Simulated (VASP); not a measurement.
Calculation: PBE GGA, VASP's PBE PAW potentials (set 64) (plane waves; VASP).

VASP input:

INCAR:
```
SYSTEM = AsSi62
PREC = Normal
ENCUT = 400
EDIFF = 1E-6
NELM = 100
ALGO = Fast
LREAL = Auto
LASPH = .TRUE.
ISMEAR = 0
SIGMA = 0.05
GGA = PE
LMAXMIX = 4
LWAVE = .TRUE.
LCHARG = .FALSE.
NELMIN = 4
ISYM = 0
ISPIN = 2
NUPDOWN = 3
MAGMOM = 63*0.0476
LORBIT = 11
LHYPERFINE = .TRUE.
```

**KPOINTS**
```
Automatic mesh
0
Gamma
1 1 1
0 0 0
```

**POSCAR**
```
AsSi62
1
   10.9370747000     0.0000000000     0.0000000000
    0.0000000000    10.9370747000     0.0000000000
    0.0000000000     0.0000000000    10.9370747000
Si As
62 1
Direct
  0.5003074027   0.0002941468   0.0003273790
  0.6253944301   0.1255502453   0.1257538816
  0.7496941231   0.2503740714   0.0004941206
  0.8740184214   0.3749827607   0.1259296012
  0.7498276269   0.0001445344   0.2502176789
  0.8744340817   0.1253585592   0.3746103077
  0.9999579017   0.0000886911   0.0000248439
  0.1250591010   0.1252712776   0.1251688220
  0.2500258310   0.2505978849   0.0006587887
  0.3765987712   0.3742500455   0.1263586104
  0.5003919867   0.4994761388   0.0009719764
  0.6255065175   0.6234327646   0.1263029611
  0.7494531008   0.7497332384   0.0006471422
  0.8749848933   0.8745839638   0.1249609310
  0.2498872236   0.0007350822   0.2506374391
  0.3764200509   0.1260060841   0.3745955919
  0.5004139291   0.2497694743   0.2501814526
  0.7491984474   0.4991594656   0.2505785306
  0.8734671412   0.6233050079   0.3744408768
  0.5002714708   0.0005873500   0.4996772805
  0.6254433717   0.1261296064   0.6233737990
  0.7497891236   0.2497398158   0.4991507110
  0.8734378198   0.3742905791   0.6231642590
  0.7493928374   0.0008034577   0.7499629447
  0.8748346393   0.1251701896   0.8749179185
  0.9997437177   0.4996981039   0.0004225500
  0.1249255574   0.6246552130   0.1257457570
  0.2494746568   0.7505108020   0.0009691368
  0.3750188668   0.8754224690   0.1257047802
  0.9993826967   0.2503648192   0.2502928519
  0.1247960740   0.3748631629   0.3749126294
  0.2506195342   0.4996301680   0.2512535562
  0.3751251237   0.6249283520   0.3763492101
  0.5001117124   0.7495942564   0.2508936250
  0.6250408185   0.8750169622   0.3749361704
  0.9998728844   0.0002305866   0.4996697464
  0.1247614178   0.1258092217   0.6248239706
  0.2505223611   0.2511337679   0.4997462670
  0.3749922080   0.3763500049   0.6250076631
  0.6237705752   0.6250546615   0.6250592262
  0.7490631471   0.7495771406   0.4998776204
  0.8743867010   0.8753884509   0.6248560052
  0.2494322953   0.0010696440   0.7506146740
  0.3751999454   0.1257148593   0.8752901563
  0.5002344291   0.2509948134   0.7494687860
  0.6250256069   0.3749107467   0.8751081490
  0.7489085114   0.4996329820   0.7494384719
  0.8743853408   0.6245851604   0.8751994272
  0.9991548016   0.7496192986   0.2505571507
  0.1253297514   0.8743423309   0.3741513373
  0.9989063410   0.4994675300   0.4994555885
  0.1234827112   0.6247540220   0.6248875394
  0.2492452262   0.7504270413   0.5016900403
  0.3748814480   0.8760137673   0.6251020294
  0.9990477910   0.2506288584   0.7498619656
  0.1251458146   0.3741624899   0.8746492785
  0.2490861495   0.5015916537   0.7507009338
  0.3749502238   0.6247388732   0.8763569389
  0.4983039475   0.7505121380   0.7507789491
  0.6258267279   0.8745348380   0.8746362646
  0.9990353550   0.7504505008   0.7505038906
  0.1251945460   0.8747657603   0.8747903566
  0.5109147395   0.4891731141   0.4892054579
```

POTCAR, in this order: Si As (PBE.64 set). Program: vasp_gam. Read from the step before: WAVECAR.

The supercell is sampled at Γ alone, which is coarse: total energies, pressure and levels can be off, energies of defects by several tenths of an eV.

Estimate the energy per atom (σ→0).

The energy per atom (σ→0) comes out as -5.268 eV/atom, with the cell moment held at 3 μB by NUPDOWN.

OSZICAR:
```
       N       E                     dE             d eps       ncg     rms          rms(c)
DAV:   1    -0.331892649178E+03   -0.33189E+03   -0.16062E-05   912   0.863E-03    0.347E-03
RMM:   2    -0.331892648230E+03    0.94886E-06   -0.36881E-06   479   0.342E-03    0.127E-03
RMM:   3    -0.331892648250E+03   -0.19925E-07   -0.17204E-06   452   0.193E-03    0.101E-03
RMM:   4    -0.331892648265E+03   -0.15905E-07   -0.27615E-07   368   0.952E-04
   1 F= -.33189265E+03 E0= -.33189259E+03  d E =-.110571E-03  mag=     3.0000
```

The cell is a supercell with a defect, built from Si (diamond): As_Si-vac_Si, an arsenic atom next to a vacancy. It is neutral and held in a high-spin state with three unpaired electrons; the ground state of this defect has one.
